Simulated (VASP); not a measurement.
Calculation: PBE GGA, VASP's PBE PAW potentials (set 64) (plane waves; VASP 6.6.1).

A VASP calculation is set up with these files.

**POSCAR**
```
Ga35N36
1
    4.8683178924    -8.4321738171     0.0000000000
    4.8683178924     8.4321738171     0.0000000000
    0.0000000000     0.0000000000    10.5562839808
Ga N
35 36
Direct
  0.2222220000   0.1111110000   0.2500000000
  0.1111110000   0.2222220000   0.0000000000
  0.2222220000   0.1111110000   0.7500000000
  0.1075820000   0.2211740000   0.4992540000
  0.2161800000   0.4414330000   0.2457970000
  0.1111110000   0.5555560000   0.0000000000
  0.2260990000   0.4435850000   0.7485860000
  0.1102450000   0.5540330000   0.5045960000
  0.2222220000   0.7777780000   0.2500000000
  0.1111110000   0.8888890000   0.0000000000
  0.2222220000   0.7777780000   0.7500000000
  0.1111110000   0.8888890000   0.5000000000
  0.5555560000   0.1111110000   0.2500000000
  0.4444440000   0.2222220000   0.0000000000
  0.5555560000   0.1111110000   0.7500000000
  0.4461440000   0.2185300000   0.4976840000
  0.5575120000   0.4476160000   0.2539430000
  0.4444440000   0.5555560000   0.0000000000
  0.5498240000   0.4400290000   0.7534860000
  0.5581610000   0.7801050000   0.2519340000
  0.4444440000   0.8888890000   0.0000000000
  0.5520890000   0.7769580000   0.7461350000
  0.4382820000   0.8851620000   0.5028080000
  0.8888890000   0.1111110000   0.2500000000
  0.7777780000   0.2222220000   0.0000000000
  0.8888890000   0.1111110000   0.7500000000
  0.7777780000   0.2222220000   0.5000000000
  0.8888890000   0.4444440000   0.2500000000
  0.7777780000   0.5555560000   0.0000000000
  0.8888890000   0.4444440000   0.7500000000
  0.7761510000   0.5563760000   0.5044320000
  0.8888890000   0.7777780000   0.2500000000
  0.7777780000   0.8888890000   0.0000000000
  0.8888890000   0.7777780000   0.7500000000
  0.7837010000   0.8916840000   0.5036520000
  0.2222220000   0.1111110000   0.4385000000
  0.1111110000   0.2222220000   0.1885000000
  0.2222220000   0.1111110000   0.9385000000
  0.1111110000   0.2222220000   0.6885000000
  0.2230530000   0.4445900000   0.4340300000
  0.1111110000   0.5555560000   0.1885000000
  0.2222220000   0.4444440000   0.9385000000
  0.1111110000   0.5555560000   0.6885000000
  0.2222220000   0.7777780000   0.4385000000
  0.1111110000   0.8888890000   0.1885000000
  0.2222220000   0.7777780000   0.9385000000
  0.1111110000   0.8888890000   0.6885000000
  0.5555560000   0.1111110000   0.4385000000
  0.4444440000   0.2222220000   0.1885000000
  0.5555560000   0.1111110000   0.9385000000
  0.4444440000   0.2222220000   0.6885000000
  0.5519610000   0.4441200000   0.4357410000
  0.4444440000   0.5555560000   0.1885000000
  0.5555560000   0.4444440000   0.9385000000
  0.4435710000   0.5493320000   0.6877560000
  0.5515470000   0.7788450000   0.4339510000
  0.4444440000   0.8888890000   0.1885000000
  0.5555560000   0.7777780000   0.9385000000
  0.4444440000   0.8888890000   0.6885000000
  0.8888890000   0.1111110000   0.4385000000
  0.7777780000   0.2222220000   0.1885000000
  0.8888890000   0.1111110000   0.9385000000
  0.7777780000   0.2222220000   0.6885000000
  0.8888890000   0.4444440000   0.4385000000
  0.7777780000   0.5555560000   0.1885000000
  0.8888890000   0.4444440000   0.9385000000
  0.7777780000   0.5555560000   0.6885000000
  0.8888890000   0.7777780000   0.4385000000
  0.7777780000   0.8888890000   0.1885000000
  0.8888890000   0.7777780000   0.9385000000
  0.7777780000   0.8888890000   0.6885000000
```

**KPOINTS**
```
Regular mesh
0
gamma
1 1 1
0 0 0
```

INCAR:
```
SYSTEM  =  Ga35N36
ISIF  =  2   # forces and stress, cell fixed
ALGO  =  Fast   # Davidson, then RMM-DIIS
LWAVE  =  .TRUE.
LASPH  =  .TRUE.   # aspherical one-centre terms
EDIFFG  =  -0.03
SIGMA  =  0.05
GGA  =  PE   # PBE
NELM  =  100
IBRION  =  2
ISMEAR  =  0
EDIFF  =  1E-5
NSW  =  60   # most ionic steps
ISYM  =  0
NELECT  =  282.0
ENCUT  =  400
LCHARG  =  .FALSE.
LMAXMIX  =  4   # l cut-off of mixed one-centre charges
PREC  =  Normal
NELMIN  =  4
LREAL  =  Auto
```

POTCAR, in this order: Ga N (PBE.64 set). Program: vasp_gam.

Output of the run:

OSZICAR:
```
...
RMM:   3    -0.430607874771E+03    0.24583E-02   -0.17496E-03   374   0.871E-02    0.107E-01
RMM:   4    -0.430608058877E+03   -0.18411E-03   -0.40440E-04   369   0.466E-02    0.976E-02
RMM:   5    -0.430607972866E+03    0.86011E-04   -0.11201E-04   332   0.213E-02    0.434E-02
RMM:   6    -0.430607961810E+03    0.11056E-04   -0.57633E-05   307   0.153E-02    0.205E-02
RMM:   7    -0.430607967208E+03   -0.53982E-05   -0.19106E-05   226   0.793E-03
   9 F= -.43060797E+03 E0= -.43060723E+03  d E =-.304824E-01
       N       E                     dE             d eps       ncg     rms          rms(c)
DAV:   1    -0.430611350478E+03   -0.33887E-02   -0.52987E+00   356   0.555E+00    0.381E-01
RMM:   2    -0.430619829395E+03   -0.84789E-02   -0.77367E-02   356   0.588E-01    0.564E-01
RMM:   3    -0.430619692612E+03    0.13678E-03   -0.15244E-02   401   0.230E-01    0.395E-01
RMM:   4    -0.430618553447E+03    0.11392E-02   -0.19810E-03   356   0.105E-01    0.206E-01
RMM:   5    -0.430618338505E+03    0.21494E-03   -0.69553E-04   357   0.554E-02    0.168E-01
RMM:   6    -0.430618049090E+03    0.28941E-03   -0.82630E-04   358   0.550E-02    0.446E-02
RMM:   7    -0.430618105917E+03   -0.56827E-04   -0.18559E-04   353   0.260E-02    0.714E-02
RMM:   8    -0.430618064235E+03    0.41682E-04   -0.49055E-05   278   0.130E-02    0.172E-02
RMM:   9    -0.430618067470E+03   -0.32349E-05   -0.15567E-05   223   0.753E-03
  10 F= -.43061807E+03 E0= -.43061732E+03  d E =-.101003E-01
       N       E                     dE             d eps       ncg     rms          rms(c)
DAV:   1    -0.430618071119E+03   -0.68841E-05   -0.55488E-02   424   0.569E-01    0.413E-02
RMM:   2    -0.430618171860E+03   -0.10074E-03   -0.82952E-04   356   0.607E-02    0.663E-02
RMM:   3    -0.430618160774E+03    0.11086E-04   -0.16512E-04   345   0.241E-02    0.394E-02
RMM:   4    -0.430618152679E+03    0.80945E-05   -0.22671E-05   230   0.110E-02
  11 F= -.43061815E+03 E0= -.43061741E+03  d E =-.101855E-01
       N       E                     dE             d eps       ncg     rms          rms(c)
DAV:   1    -0.430619646416E+03   -0.14856E-02   -0.16526E+00   356   0.317E+00    0.220E-01
RMM:   2    -0.430622320468E+03   -0.26741E-02   -0.25395E-02   356   0.342E-01    0.299E-01
RMM:   3    -0.430622293221E+03    0.27248E-04   -0.47636E-03   402   0.132E-01    0.197E-01
RMM:   4    -0.430622012835E+03    0.28039E-03   -0.67918E-04   357   0.600E-02    0.115E-01
RMM:   5    -0.430621929155E+03    0.83681E-04   -0.20385E-04   357   0.321E-02    0.824E-02
RMM:   6    -0.430621858758E+03    0.70397E-04   -0.31926E-04   359   0.345E-02    0.227E-02
RMM:   7    -0.430621873020E+03   -0.14262E-04   -0.52713E-05   296   0.142E-02    0.386E-02
RMM:   8    -0.430621860253E+03    0.12767E-04   -0.11770E-05   219   0.663E-03    0.887E-03
RMM:   9    -0.430621861404E+03   -0.11510E-05   -0.51992E-06   211   0.449E-03
  12 F= -.43062186E+03 E0= -.43062104E+03  d E =-.370873E-02
       N       E                     dE             d eps       ncg     rms          rms(c)
DAV:   1    -0.430621865810E+03   -0.55573E-05   -0.49003E-03   424   0.173E-01    0.126E-02
RMM:   2    -0.430621876377E+03   -0.10567E-04   -0.77630E-05   297   0.187E-02    0.232E-02
RMM:   3    -0.430621873738E+03    0.26390E-05   -0.12849E-05   216   0.746E-03    0.911E-03
RMM:   4    -0.430621873899E+03   -0.16152E-06   -0.31369E-06   188   0.374E-03
  13 F= -.43062187E+03 E0= -.43062105E+03  d E =-.372122E-02
       N       E                     dE             d eps       ncg     rms          rms(c)
DAV:   1    -0.430622821338E+03   -0.94760E-03   -0.55316E-01   356   0.181E+00    0.134E-01
RMM:   2    -0.430623753750E+03   -0.93241E-03   -0.85075E-03   356   0.200E-01    0.182E-01
RMM:   3    -0.430623699763E+03    0.53986E-04   -0.17026E-03   403   0.777E-02    0.115E-01
RMM:   4    -0.430623641106E+03    0.58658E-04   -0.23318E-04   357   0.343E-02    0.973E-02
RMM:   5    -0.430623566622E+03    0.74483E-04   -0.73333E-05   319   0.198E-02    0.414E-02
RMM:   6    -0.430623558123E+03    0.84988E-05   -0.10732E-04   340   0.204E-02    0.292E-02
RMM:   7    -0.430623553522E+03    0.46013E-05   -0.18575E-05   223   0.862E-03
  14 F= -.43062355E+03 E0= -.43062269E+03  d E =-.167962E-02
       N       E                     dE             d eps       ncg     rms          rms(c)
DAV:   1    -0.430623550595E+03    0.75286E-05   -0.29197E-03   424   0.132E-01    0.120E-02
RMM:   2    -0.430623557332E+03   -0.67374E-05   -0.53232E-05   268   0.158E-02    0.155E-02
RMM:   3    -0.430623556867E+03    0.46505E-06   -0.90041E-06   205   0.629E-03    0.101E-02
RMM:   4    -0.430623556831E+03    0.36167E-07   -0.20236E-06   169   0.306E-03
  15 F= -.43062356E+03 E0= -.43062270E+03  d E =-.168293E-02
       N       E                     dE             d eps       ncg     rms          rms(c)
DAV:   1    -0.430623637388E+03   -0.80521E-04   -0.52139E-01   356   0.179E+00    0.118E-01
RMM:   2    -0.430624398291E+03   -0.76090E-03   -0.81603E-03   356   0.193E-01    0.119E-01
RMM:   3    -0.430624551815E+03   -0.15352E-03   -0.16479E-03   404   0.761E-02    0.130E-01
RMM:   4    -0.430624421451E+03    0.13036E-03   -0.19674E-04   356   0.333E-02    0.601E-02
RMM:   5    -0.430624411055E+03    0.10396E-04   -0.90497E-05   313   0.190E-02    0.524E-02
RMM:   6    -0.430624377046E+03    0.34009E-04   -0.12960E-04   340   0.215E-02    0.141E-02
RMM:   7    -0.430624380926E+03   -0.38799E-05   -0.17151E-05   221   0.865E-03
  16 F= -.43062438E+03 E0= -.43062352E+03  d E =-.824095E-03
       N       E                     dE             d eps       ncg     rms          rms(c)
DAV:   1    -0.430624380745E+03   -0.36988E-05   -0.59850E-03   400   0.191E-01    0.128E-02
RMM:   2    -0.430624388523E+03   -0.77788E-05   -0.89915E-05   310   0.204E-02    0.110E-02
RMM:   3    -0.430624390216E+03   -0.16927E-05   -0.15367E-05   213   0.804E-03    0.139E-02
RMM:   4    -0.430624388659E+03    0.15569E-05   -0.30085E-06   195   0.377E-03
  17 F= -.43062439E+03 E0= -.43062353E+03  d E =-.831828E-03
       N       E                     dE             d eps       ncg     rms          rms(c)
DAV:   1    -0.430624224483E+03    0.16573E-03   -0.30919E-01   360   0.139E+00    0.107E-01
RMM:   2    -0.430625080554E+03   -0.85607E-03   -0.54458E-03   356   0.155E-01    0.231E-01
RMM:   3    -0.430624717395E+03    0.36316E-03   -0.10237E-03   392   0.634E-02    0.720E-02
RMM:   4    -0.430624756396E+03   -0.39001E-04   -0.15677E-04   359   0.294E-02    0.780E-02
RMM:   5    -0.430624699992E+03    0.56404E-04   -0.44935E-05   280   0.151E-02    0.294E-02
RMM:   6    -0.430624693403E+03    0.65893E-05   -0.76545E-05   330   0.167E-02
  18 F= -.43062469E+03 E0= -.43062382E+03  d E =-.304744E-03
       N       E                     dE             d eps       ncg     rms          rms(c)
DAV:   1    -0.430624736304E+03   -0.36312E-04   -0.24006E-02   360   0.387E-01    0.309E-02
RMM:   2    -0.430624811739E+03   -0.75435E-04   -0.43528E-04   356   0.437E-02    0.734E-02
RMM:   3    -0.430624769075E+03    0.42664E-04   -0.73777E-05   297   0.180E-02    0.192E-02
RMM:   4    -0.430624774356E+03   -0.52812E-05   -0.14838E-05   219   0.853E-03
  19 F= -.43062477E+03 E0= -.43062392E+03  d E =-.385697E-03
       N       E                     dE             d eps       ncg     rms          rms(c)
DAV:   1    -0.430624771718E+03   -0.26424E-05   -0.22950E-03   376   0.118E-01    0.136E-02
RMM:   2    -0.430624779396E+03   -0.76786E-05   -0.39569E-05   258   0.136E-02    0.326E-02
RMM:   3    -0.430624771549E+03    0.78468E-05   -0.79906E-06   185   0.621E-03    0.950E-03
RMM:   4    -0.430624772100E+03   -0.55029E-06   -0.30756E-06   181   0.389E-03
  20 F= -.43062477E+03 E0= -.43062391E+03  d E =-.383441E-03
```

### OUTCAR
```
------------------------ aborting loop because EDIFF is reached ----------------------------------------
  FORCE on cell =-STRESS in cart. coord.  units (eV):
  Direction    XX          YY          ZZ          XY          YZ          ZX
  --------------------------------------------------------------------------------------
  Total      -30.7273646    -30.4496355    -39.9910104     -0.0038657      0.0030221     -0.0688798
  in kB      -56.8036649    -56.2902453    -73.9287596     -0.0071463      0.0055868     -0.1273336
  external PRESSURE =     -62.3408899 kB  Pullay stress =       0.0000000 kB
  volume of cell :      866.68
      direct lattice vectors                 reciprocal lattice vectors
     4.868317892 -8.432173817  0.000000000     0.102704879 -0.059296690  0.000000000
     4.868317892  8.432173817  0.000000000     0.102704879  0.059296690  0.000000000
     0.000000000  0.000000000 10.556283981     0.000000000  0.000000000  0.094730305
  FREE ENERGIE OF THE ION-ELECTRON SYSTEM (eV)
  ---------------------------------------------------
  free  energy   TOTEN  =      -430.6247720997 eV

  energy  without entropy=     -430.6230521416  energy(sigma->0) =     -430.62391212

 reached required accuracy - stopping structural energy minimisation
```
(Selected blocks of OUTCAR.)

File CONTCAR:
```
Ga35N36
   1.00000000000000
     4.8683178924000003   -8.4321738171000007    0.0000000000000000
     4.8683178924000003    8.4321738171000007    0.0000000000000000
     0.0000000000000000    0.0000000000000000   10.5562839808000000
  Ga              N
    35    36
Direct
     0.2217969773583239    0.1107102193986698    0.2489946149406874
     0.1106100443760178    0.2210021984823450    0.9990619872241230
     0.2216909373200202    0.1101898203576778    0.7505511448434616
     0.1131478568791768    0.2213774851950558    0.5026439962580639
     0.2214685455580984    0.4441378903382253    0.2489137978233313
     0.1106237927535964    0.5560862607175557    0.9990123224145536
     0.2199842140470510    0.4429953274997028    0.7488205679566013
     0.1131943975295611    0.5582443872899455    0.5025968692199948
     0.2218005517338495    0.7778348809739447    0.2489659775499293
     0.1108541627707897    0.8886359142519050    0.9995553296540266
     0.2218286159315381    0.7776432242351617    0.7505543327516206
     0.1108663496061957    0.8887548767384604    0.4995213929921905
     0.5556860087741979    0.1112644619310090    0.2491515419462678
     0.4436598958024195    0.2209600220866986    0.9990615438933201
     0.5556507344841809    0.1108844634872803    0.7505515288437196
     0.4411495919333663    0.2214606134433545    0.5026028061353290
     0.5553808597658131    0.4440771338634143    0.2489628454627325
     0.4440990650335467    0.5552805281636084    0.9974459928940348
     0.5561967272947572    0.4430297345332082    0.7488999958061539
     0.5554595599989226    0.7782502656783741    0.2488525747804087
     0.4438238860082970    0.8892285871920790    0.9990422122393030
     0.5561658380639420    0.7790451782642346    0.7488367824559160
     0.4412124501335541    0.8862355081357618    0.5026145580311286
     0.8884551375150535    0.1112091648021112    0.2491480589286907
     0.7777277897417020    0.2221288334356429    0.0004642631480718
     0.8884782898962654    0.1108725457257438    0.7505883981440493
     0.7776746156419082    0.2222011873816310    0.5005690059260577
     0.8884224533638095    0.4440281721459927    0.2491122305437513
     0.7785201357211404    0.5560396966645184    0.9990226606940018
     0.8884698197574996    0.4438536339378827    0.7505862952910041
     0.7779016770396987    0.5583913882973954    0.5025835739434379
     0.8887994178670476    0.7778073976552217    0.2489937074159329
     0.7785076824168601    0.8891119636130075    0.9990403567391732
     0.8890982784369545    0.7776578149310468    0.7504959548685911
     0.7779836570912737    0.8861728259072648    0.5026562220932647
     0.2218663901734010    0.1108220568639032    0.4381150097977601
     0.1107393459963305    0.2217025271667248    0.1875886875723986
     0.2218614356593047    0.1104971152010361    0.9385006438781773
     0.1103220968414296    0.2207485959182644    0.6891453665129241
     0.1987573586899360    0.4326076048634161    0.4323644628444838
     0.1107030942734398    0.5557920417981577    0.1875258169876346
     0.2207183550420790    0.4435655854860682    0.9393296887022365
     0.1103817792467330    0.5556571503676454    0.6891513026952637
     0.2219031720809113    0.7776618978516686    0.4381578974386176
     0.1107923075934155    0.8887767415214419    0.1883786524461003
     0.2219655245960046    0.7778631907267198    0.9384412474931970
     0.1108842774457171    0.8884800951768014    0.6879982220920146
     0.5552434672279363    0.1109195874827746    0.4381047188109398
     0.4438625256831403    0.2216787047044847    0.1875802274166415
     0.5559101682756781    0.1111988550130316    0.9389517320665239
     0.4436105527095678    0.2207749981276970    0.6891120867369932
     0.5665978908207544    0.4327951483125687    0.4324510073774650
     0.4441359176103369    0.5555325872219677    0.1877962930543471
     0.5558597848542698    0.4435954693668922    0.9394440528979275
     0.4440778651268064    0.5549720201185027    0.7091407471537267
     0.5668626589234839    0.8008092701713326    0.4322874915508055
     0.4438446565596125    0.8890260015821239    0.1875387939679388
     0.5558933504399204    0.7786569852788356    0.9393620157489566
     0.4437603499635399    0.8889530174731320    0.6891366874955833
     0.8885053437075356    0.1108453945556018    0.4381154276289110
     0.7775358923801363    0.2221592348571119    0.1892775341065041
     0.8884799108050225    0.1111275811156961    0.9390002099593248
     0.7775612777412978    0.2219237801367996    0.6884138790588510
     0.8886137700251256    0.4444008077407403    0.4380670985235053
     0.7778743542094197    0.5557577044858608    0.1875785849438465
     0.8884993812095091    0.4439642875720804    0.9389951382271310
     0.7783982076619997    0.5556811430291487    0.6891004126407362
     0.8887735091785569    0.7777260638721385    0.4381464098749951
     0.7779322538001793    0.8889375064920361    0.1875323137903824
     0.8890230715535025    0.7777620990610665    0.9383468634452540
     0.7784046842475244    0.8889515425313960    0.6891328312089179
```

### OUTCAR
```
 val. band max:        2.2294019616   @ k =   0.0000   0.0000   0.0000

 cond. band min:       2.4271145621   @ k =   0.0000   0.0000   0.0000


 Fermi energy:         2.3310849637

 k-point     1 :       0.0000    0.0000    0.0000
  band No.  band energies     occupation
      1     -13.1036      2.00000
      2     -12.2805      2.00000
      3     -12.2473      2.00000
      4     -11.8955      2.00000
      5     -11.8953      2.00000
      6     -11.8657      2.00000
      7     -11.8586      2.00000
      8     -11.8570      2.00000
      9     -11.6972      2.00000
     10     -11.2505      2.00000
     11     -11.2504      2.00000
     12     -11.2341      2.00000
     13     -11.2130      2.00000
     14     -11.2122      2.00000
     15     -11.2036      2.00000
     16     -11.2023      2.00000
     17     -11.1807      2.00000
     18     -11.1796      2.00000
     19     -11.1739      2.00000
     20     -11.1654      2.00000
     21     -10.9705      2.00000
     22     -10.7864      2.00000
     23     -10.5108      2.00000
     24     -10.5098      2.00000
     25     -10.5051      2.00000
     26     -10.4982      2.00000
     27     -10.4657      2.00000
     28     -10.4391      2.00000
     29     -10.4384      2.00000
     30     -10.3692      2.00000
     31     -10.3688      2.00000
     32     -10.3476      2.00000
     33     -10.3024      2.00000
     34     -10.3016      2.00000
     35     -10.2773      2.00000
     36     -10.2082      2.00000
     37      -4.2048      2.00000
     38      -3.5763      2.00000
     39      -3.5018      2.00000
     40      -3.5012      2.00000
     41      -3.4477      2.00000
     42      -3.3459      2.00000
     43      -3.3451      2.00000
     44      -3.3045      2.00000
     45      -3.3043      2.00000
     46      -3.3022      2.00000
     47      -3.1054      2.00000
     48      -2.9798      2.00000
     49      -2.9786      2.00000
     50      -2.9779      2.00000
     51      -2.9651      2.00000
...
```

At this cut-off the stress carries a Pulay error, which pulls relaxed volumes low. The cell is charged, with a uniform compensating background, so its total energy and pressure carry spurious terms and are not those of an isolated defect. The level printed as the conduction band minimum (2.43 eV) is the lowest of three empty levels within the host's gap; the next level lies at 4.16 eV. Its distance from the highest filled level is therefore not the gap of GaN. The supercell is sampled at Γ alone, which is coarse: total energies, pressure and levels can be off, energies of defects by several tenths of an eV.

The cell is a supercell with a defect, built from GaN (wurtzite): vac_Ga, charge +3. The run is not spin-polarised, so no state with unpaired spins was tried.
